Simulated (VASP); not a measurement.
# ZrB4Ir3 in VASP: single point with r2SCAN

Aim: the single point of ZrB4Ir3 with r2SCAN.

All numbers are computed with VASP 6.6.1; they aren't measurements. Logs are shortened: lines on timing, memory, paths and dates and some standing lists are left out, and cuts for length are marked.

### Step 1. The cell of the first run

The typed cell holds 16 atoms: a = 7.563 Å, b = 7.563 Å, c = 3.494 Å, α = 90.00°, β = 90.00°, γ = 120.00°.

### Step 2. Single point, r2SCAN

POSCAR

```
ZrB4Ir3
1.0
    7.5631092200      0.0000000000      0.0000000000
   -3.7815541000      6.5498445100      0.0000000000
    0.0000000000      0.0000000000      3.4939804000
Ir Zr B
6 2 8
Direct
    0.0734000000      0.3285000000      0.2500000000
    0.7449000000      0.0734000000      0.7500000000
    0.6715000000      0.7449000000      0.2500000000
    0.9266000000      0.6715000000      0.7500000000
    0.2551000000      0.9266000000      0.2500000000
    0.3285000000      0.2551000000      0.7500000000
    0.3333000000      0.6667000000      0.7500000000
    0.6666000000      0.3333000000      0.2500000000
    0.0000000000      0.0000000000      0.0000000000
    0.0000000000      0.0000000000      0.5000000000
    0.3950000000      0.4390000000      0.2500000000
    0.9560000000      0.3950000000      0.7500000000
    0.5610000000      0.9560000000      0.2500000000
    0.6050000000      0.5610000000      0.7500000000
    0.0440000000      0.6050000000      0.2500000000
    0.4390000000      0.0440000000      0.7500000000
```

INCAR.step1

```
SYSTEM = ZrB4Ir3
PREC = Accurate ; ENCUT = 520
ISMEAR = 1 ; SIGMA = 0.0264
LREAL = Auto ; LASPH = .TRUE.
NELM = 100 ; NBANDS = 65
GGA = PE ; ALGO = Normal
EDIFF = 1E-4 ; LWAVE = .TRUE.
LCHARG = .FALSE.
```

INCAR.step2

```
SYSTEM = ZrB4Ir3
PREC = Accurate ; ENCUT = 520
EDIFF = 1E-6 ; ISMEAR = 1
SIGMA = 0.0264 ; LREAL = Auto
LASPH = .TRUE. ; NELM = 100
ALGO = Normal ; ISIF = 2
LWAVE = .FALSE. ; LCHARG = .FALSE.
METAGGA = R2SCAN ; LMIXTAU = .TRUE.
NBANDS = 65 ; ISTART = 1
```

KPOINTS

```
Automatic mesh
0
G
  4 4 7
  0 0 0
```

Potentials or basis: VASP PAW PBE potentials, release 64 (Ir, Zr_sv, B).

Launch:

```bash
$ cat potpaw_PBE.64/Ir/POTCAR potpaw_PBE.64/Zr_sv/POTCAR potpaw_PBE.64/B/POTCAR > POTCAR
$ cp INCAR.step1 INCAR
$ mpirun -np 1 vasp_std > vasp.out
$ cp INCAR.step2 INCAR
$ mpirun -np 1 vasp_std > vasp.out
```

OUTCAR:

```text
SYSTEM = ZrB4Ir3
   PREC = Accurate
   ENCUT = 520
   EDIFF = 1E-6
   ISMEAR = 1
   LREAL = Auto
   LASPH = .TRUE.
   NELM = 100
   ISIF = 2
   METAGGA = R2SCAN
   ISTART = 1

 ion  position               nearest neighbor table
   1  0.073  0.328  0.250-  12 2.13  12 2.13  11 2.14  15 2.21   9 2.42  10 2.42   6 2.86   6 2.86
                             2 2.86   2 2.86   7 2.90   7 2.90   8 3.09
   2  0.745  0.073  0.750-  13 2.13  13 2.13  12 2.14  16 2.21   9 2.42  10 2.42   3 2.86   3 2.86
                             1 2.86   1 2.86   8 2.90   8 2.90   7 3.09
   3  0.672  0.745  0.250-  14 2.13  14 2.13  13 2.14  11 2.21   9 2.42  10 2.42   2 2.86   2 2.86
                             4 2.86   4 2.86   7 2.90   7 2.90   8 3.09
   4  0.927  0.672  0.750-  15 2.13  15 2.13  14 2.14  12 2.21   9 2.42  10 2.42   3 2.86   3 2.86
                             5 2.86   5 2.86   8 2.90   8 2.90   7 3.09
   5  0.255  0.927  0.250-  16 2.13  16 2.13  15 2.14  13 2.21   9 2.42  10 2.42   6 2.86   6 2.86
                             4 2.86   4 2.86   7 2.90   7 2.90   8 3.09
   6  0.328  0.255  0.750-  11 2.13  11 2.13  16 2.14  14 2.21   9 2.42  10 2.42   5 2.86   5 2.86
                             1 2.86   1 2.86   8 2.90   8 2.90   7 3.09
   7  0.333  0.667  0.750-  16 2.55  12 2.55  14 2.55  15 2.65  15 2.65  13 2.65  13 2.65  11 2.65
                            11 2.65   5 2.90   5 2.90   1 2.90   1 2.90   3 2.90   3 2.90   4 3.09
   8  0.667  0.333  0.250-  11 2.55  13 2.55  15 2.55  16 2.65  16 2.65  14 2.65  14 2.65  12 2.65
                            12 2.65   6 2.90   6 2.90   2 2.90   2 2.90   4 2.90   4 2.90   5 3.09
   9  0.000  0.000  0.000-  10 1.75  10 1.75   1 2.42   4 2.42   2 2.42   5 2.42   3 2.42   6 2.42

  10  0.000  0.000  0.500-   9 1.75   9 1.75   1 2.42   4 2.42   2 2.42   5 2.42   3 2.42   6 2.42

  11  0.395  0.439  0.250-   6 2.13   6 2.13   1 2.14   3 2.21   8 2.55   7 2.65   7 2.65
  12  0.956  0.395  0.750-   1 2.13   1 2.13   2 2.14   4 2.21   7 2.55   8 2.65   8 2.65
  13  0.561  0.956  0.250-   2 2.13   2 2.13   3 2.14   5 2.21   8 2.55   7 2.65   7 2.65
  14  0.605  0.561  0.750-   3 2.13   3 2.13   4 2.14   6 2.21   7 2.55   8 2.65   8 2.65
  15  0.044  0.605  0.250-   4 2.13   4 2.13   5 2.14   1 2.21   8 2.55   7 2.65   7 2.65
  16  0.439  0.044  0.750-   5 2.13   5 2.13   6 2.14   2 2.21   7 2.55   8 2.65   8 2.65

  LATTYP: Found a hexagonal cell.
 ALAT       =     7.5631092200
 C/A-ratio  =     0.4619767213

  Lattice vectors:

 A1 = (   7.5631092200,   0.0000000000,   0.0000000000)
 A2 = (  -3.7815541000,   6.5498445100,   0.0000000000)
 A3 = (   0.0000000000,   0.0000000000,   3.4939804000)

Analysis of symmetry for initial positions (statically):
=====================================================================
 Subroutine PRICEL returns:
 Original cell was already a primitive cell.

 Routine SETGRP: Setting up the symmetry group for a
 hexagonal supercell.

 Subroutine GETGRP returns: Found  2 space group operations
 (whereof  1 operations were pure point group operations)
 out of a pool of 24 trial point group operations.

The static configuration has the point symmetry C_1 .
 The point group associated with its full space group is C_1h.

Analysis of symmetry for dynamics (positions and initial velocities):
=====================================================================
 Subroutine PRICEL returns:
 Original cell was already a primitive cell.

 Routine SETGRP: Setting up the symmetry group for a
 hexagonal supercell.

 Subroutine GETGRP returns: Found  2 space group operations
 (whereof  1 operations were pure point group operations)
 out of a pool of 24 trial point group operations.

The dynamic configuration has the point symmetry C_1 .
 The point group associated with its full space group is C_1h.

 Subroutine INISYM returns: Found  2 space group operations
 (whereof  1 operations are pure point group operations),
 and found     1 'primitive' translations

----------------------------------------------------------------------------------------

                                     Primitive cell

  volume of cell :     173.0820

  direct lattice vectors                    reciprocal lattice vectors
     7.563109220  0.000000000  0.000000000     0.132220754  0.076337680  0.000000000
    -3.781554100  6.549844510  0.000000000     0.000000000  0.152675380  0.000000000
     0.000000000  0.000000000  3.493980400     0.000000000  0.000000000  0.286206528

  length of vectors
     7.563109220  7.563108786  3.493980400     0.152675371  0.152675380  0.286206528

  position of ions in fractional coordinates (direct lattice)
     0.073400000  0.328500000  0.250000000
     0.744900000  0.073400000  0.750000000
[... 46 lines left out ...]
     0.000000000  0.038168845  0.000000000     0.000000000  0.250000000  0.000000000
     0.000000000  0.000000000  0.040886647     0.000000000  0.000000000  0.142857143

  Length of vectors
     0.038168843  0.038168845  0.040886647

  Shift w.r.t. Gamma in fractional coordinates (k-lattice)
     0.000000000  0.000000000  0.000000000

 Subroutine IBZKPT returns following result:
 ===========================================

 Found     40 irreducible k-points:

 Following reciprocal coordinates:
            Coordinates               Weight
  0.000000  0.000000  0.000000      1.000000
  0.250000  0.000000  0.000000      2.000000
  0.000000  0.250000  0.000000      2.000000
 -0.250000  0.250000  0.000000      2.000000
  0.500000  0.000000  0.000000      1.000000
  0.000000  0.500000  0.000000      1.000000
[... 16 lines left out ...]
  0.000000  0.250000  0.285714      4.000000
 -0.250000  0.250000  0.285714      4.000000
 [... further k-points ...]
   k-points           NKPTS =     40   k-points in BZ     NKDIM =     40   number of bands    NBANDS=     65
   number of dos      NEDOS =    301   number of ions     NIONS =     16
   total plane-waves  NPLWV =  87808
   dimension x,y,z NGX =    56 NGY =   56 NGZ =   28
   dimension x,y,z NGXF=   112 NGYF=  112 NGZF=   56
   ions per type =               6   2   8
   NGX,Y,Z   is equivalent  to a cutoff of  12.31, 12.31, 13.32 a.u.
   NGXF,Y,Z  is equivalent  to a cutoff of  24.62, 24.62, 26.65 a.u.
 SYSTEM =  ZrB4Ir3
   PREC   = accura    normal or accurate (medium, high low for compatibility)
   ISTART =      1    job   : 0-new  1-cont  2-samecut
   ICHARG =      0    charge: 1-file 2-atom 10-const
   ISPIN  =      1    spin polarized calculation?
   LNONCOLLINEAR =      F non collinear calculations
   LSORBIT =      F    spin-orbit coupling
   LASPH  =      T    aspherical Exc in radial PAW
   ENCUT  =  520.0 eV  38.22 Ry    6.18 a.u.  14.06 14.06  6.50*2*pi/ulx,y,z
   NELM   =    100;   NELMIN=  2; NELMDL=  0     # of ELM steps
   EDIFF  = 0.1E-05   stopping-criterion for ELM
   LREAL  =      T    real-space projection
   EDIFFG = 0.1E-04   stopping-criterion for IOM
   NSW    =      0    number of steps for IOM
   IBRION =     -1    ionic relax: 0-MD 1-quasi-New 2-CG
   NFREE  =      0    steps in history (QN), initial steepest desc. (CG)
   ISIF   =      2    stress and relaxation
   ISYM   =      2    0-nonsym 1-usesym 2-fastsym
   POTIM  = 0.5000    time-step for ionic-motion
   TEBEG  =    0.0;   TEEND  =   0.0 temperature during run
   PSTRESS=    0.0 pullay stress
   NELECT =     102.0000    total number of electrons
   NUPDOWN=      -1.0000    fix difference up-down
   EMIN   =  10.00;   EMAX   =-10.00  energy-range for DOS
   EFERMI =   0.00;   METHOD = LEGACY
   ISMEAR =     1;   SIGMA  =   0.03  broadening in eV -4-tet -1-fermi 0-gaus
   EFERMI_NEDOS =   21; number of points for ismear=-14 and -15
   IALGO  =     38    algorithm
   IMIX   =      4    mixing-type and parameters
     AMIX     =   0.40;   BMIX     =  1.00
     AMIX_MAG =   1.60;   BMIX_MAG =  1.00
  volume/ion in A,a.u.               =      10.82        73.00
  Fermi-wavevector in a.u.,A,eV,Ry     =   1.372538  2.593720 25.631467  1.883860
  Thomas-Fermi vector in A             =   2.498136
   LORBIT       =      0    0 simple, 1 ext, 2 COOP (PROOUT), +10 PAW based schemes
   METAGGA = R2SCAN    functional components
   LHFCALC =     F    Hartree Fock is set to
   AEXX    =    0.0000 exact exchange contribution
   IVDW    =     0    specifies the selected vdW correction
   LEPSILON=     F    determine dielectric tensor
   LRPA    =     F    only Hartree local field effects (RPA)
 non-spin polarized calculation
 Methfessel and Paxton  Order N= 1 SIGMA  =   0.03
  energy-cutoff  :      520.00
  volume of cell :      173.08
 maximum number of plane-waves:      4687
   NGX = 29   NGY = 29   NGZ = 13

 number of electron     102.0000001 magnetization

 Free energy of the ion-electron system (eV)
  ---------------------------------------------------
  ext. energy  EPLUGINS =         0.00000000
  ---------------------------------------------------
  free energy    TOTEN  =      -427.38033534 eV

  energy without entropy =     -427.38009408  energy(sigma->0) =     -427.38025492

 E-fermi :  10.6053     XC(G=0): -14.2684

 val. band max:       10.6042574973   @ k =   0.5000   0.5000   0.2857
 cond. band min:      10.6131360702   @ k =   0.2500   0.0000   0.2857
 fundamental gap:      0.0088785728
 Fermi energy:        10.6052886319

 k-point     1 :       0.0000    0.0000    0.0000
  band No.  band energies     occupation
      1     -40.6958      2.00000
      2     -40.6945      2.00000
      3     -18.1817      2.00000
      4     -18.1816      2.00000
      5     -18.1582      2.00000
      6     -18.1581      2.00000
[... 1573 lines left out ...]
     62      13.7532      0.00000
     63      14.1774      0.00000

 [... further k-points ...]

 [bands above 63 left out]

------------------------ aborting loop because EDIFF is reached ----------------------------------------

  FORCE on cell =-STRESS in cart. coord.  units (eV):
  Direction    XX          YY          ZZ          XY          YZ          ZX
  --------------------------------------------------------------------------------------
  -------------------------------------------------------------------------------------
  Total        5.8856769      5.8871107      9.6971160     -0.0022825      0.0000000      0.0000000
  in kB       54.4822676     54.4955397     89.7638242     -0.0211287      0.0000000      0.0000000
  external PRESSURE =      66.2472105 kB  Pullay stress =       0.0000000 kB

 VOLUME and BASIS-vectors are now :
 -----------------------------------------------------------------------------
  energy-cutoff  :      520.00
  volume of cell :      173.08
      direct lattice vectors                 reciprocal lattice vectors
     7.563109220  0.000000000  0.000000000     0.132220754  0.076337680  0.000000000
    -3.781554100  6.549844510  0.000000000     0.000000000  0.152675380  0.000000000
     0.000000000  0.000000000  3.493980400     0.000000000  0.000000000  0.286206528

 POSITION                                       TOTAL-FORCE (eV/Angst)
 -----------------------------------------------------------------------------------
     -0.68711      2.15162      0.87350         0.000265      0.170460      0.000000
      5.35619      0.48076      2.62049        -0.147482      0.085803      0.000000
      2.26175      4.87898      0.87350        -0.148755     -0.085200      0.000000
      4.46866      4.39822      2.62049        -0.001185     -0.170810      0.000000
     -1.57464      6.06909      0.87350         0.145232     -0.084999      0.000000
      1.51981      1.67087      2.62049         0.146174      0.084278      0.000000
[... 8 lines left out ...]
     -1.95506      3.96266      0.87350         0.761581     -0.396684      0.000000
      3.15382      0.28819      2.62049         0.723345      0.464022      0.000000
 -----------------------------------------------------------------------------------
    total drift:                                0.000145     -0.000137     -0.000000

  FREE ENERGIE OF THE ION-ELECTRON SYSTEM (eV)
  ---------------------------------------------------
  free  energy   TOTEN  =      -427.3803353412 eV

  energy  without entropy=     -427.3800940840  energy(sigma->0) =     -427.38025492
```

It took 75 min on 1 thread of Intel Xeon 8259CL, shared host; peak memory 0.49 GiB.

Results:

```yaml
Free_energy: -427.3803 eV
Pressure: 6.6 GPa
Largest_force: 0.861 eV/Å
Band_gap_on_the_k_mesh: zero (bands 51 and 52 overlap by 0.45 eV)
```

Forces on the atoms (eV/Å):
```
Ir   0.000  0.170  0.000
Ir  -0.147  0.086  0.000
Ir  -0.149 -0.085  0.000
Ir  -0.001 -0.171  0.000
Ir   0.145 -0.085  0.000
Ir   0.146  0.084  0.000
Zr   0.006 -0.004  0.000
Zr   0.006  0.004  0.000
B    0.000  0.000  0.000
B    0.000  0.000  0.000
B   -0.041  0.860  0.000
B   -0.764  0.395  0.000
B   -0.723 -0.463  0.000
B    0.038 -0.858  0.000
B    0.762 -0.397  0.000
B    0.723  0.464  0.000
```

Levels at points of the mesh, in eV from the Fermi level:
| k point | band 47 | band 48 | band 49 | band 50 | band 51 | band 52 | band 53 | band 54 | band 55 | band 56 |
| --- | --- | --- | --- | --- | --- | --- | --- | --- | --- | --- |
| (0.00, 0.00, 0.00) | -1.74 | -1.74 | -0.98 | -0.98 | -0.79 | -0.17 | 0.17 | 0.92 | 0.92 | 1.26 |
| (0.50, 0.00, 0.00) | -2.20 | -1.73 | -1.10 | -0.92 | -0.80 | 0.08 | 0.45 | 1.07 | 1.09 | 1.38 |
| (0.00, 0.50, 0.00) | -2.20 | -1.73 | -1.10 | -0.92 | -0.80 | 0.08 | 0.45 | 1.07 | 1.09 | 1.38 |
| (0.50, 0.50, 0.00) | -2.20 | -1.73 | -1.10 | -0.92 | -0.80 | 0.08 | 0.45 | 1.07 | 1.09 | 1.38 |

Caveat: the cell stands under pressure; the PAW data sets were made with another functional, which shifts forces and pressure a little; spin-orbit coupling is left out, which moves the levels of the heavy elements.
